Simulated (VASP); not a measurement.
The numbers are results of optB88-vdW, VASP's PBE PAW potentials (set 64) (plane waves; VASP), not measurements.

VASP ran on this input.

**POSCAR**
```
Mg2Si
1
    0.0000000000     3.1704566907     3.1704566907
    3.1704566907     0.0000000000     3.1704566907
    3.1704566907     3.1704566907    -0.0000000000
Mg Si
2 1
Direct
  0.2500000000   0.2500000000   0.2500000000
  0.7500000000   0.7500000000   0.7500000000
  0.0000000000   0.0000000000   0.0000000000
```

### KPOINTS
```
Automatic mesh
0
Gamma
7 7 7
0 0 0
```

### INCAR
```
! general
SYSTEM    =  Mg2Si
PREC      =  Accurate
ENCUT     =  520
LREAL     =  F
LASPH     =  T

! electronic loop
EDIFF     =  1E-7
NELM      =  100
ALGO      =  Normal

! smearing
ISMEAR    =  -5

! functional
GGA       =  BO
LUSE_VDW  =  T
AGGAC     =  0.0
PARAM1    =  0.1833333333
PARAM2    =  0.22

! ions
ISIF      =  2

! output
LWAVE     =  F
LCHARG    =  T
LORBIT    =  11
NEDOS     =  601

! other
LEFG      =  T
```

POTCAR, in this order: Mg Si (PBE.64 set). Program: vasp_std.

Predict the energy per atom (σ→0).

```json
{
 "energy per atom (σ→0)": "-1.559 eV/atom"
}
```

OSZICAR:
```
...
DAV:   7    -0.466976525904E+01    0.52886E-01   -0.44998E-01   400   0.314E+00    0.921E-01
DAV:   8    -0.467664232005E+01   -0.68771E-02   -0.15138E-02   384   0.118E+00    0.175E-01
DAV:   9    -0.467666404093E+01   -0.21721E-04   -0.80429E-05   496   0.710E-02    0.114E-01
DAV:  10    -0.467674701225E+01   -0.82971E-04   -0.15148E-04   360   0.100E-01    0.160E-02
DAV:  11    -0.467674460425E+01    0.24080E-05   -0.87396E-06   440   0.140E-02    0.635E-03
DAV:  12    -0.467674481322E+01   -0.20898E-06   -0.25140E-06   400   0.107E-02    0.287E-03
DAV:  13    -0.467674475179E+01    0.61430E-07   -0.11261E-07   376   0.264E-03
   1 F= -.46767448E+01 E0= -.46767448E+01  d E =0.000000E+00
```

The compound is Mg2Si in the antifluorite structure. It was relaxed first.
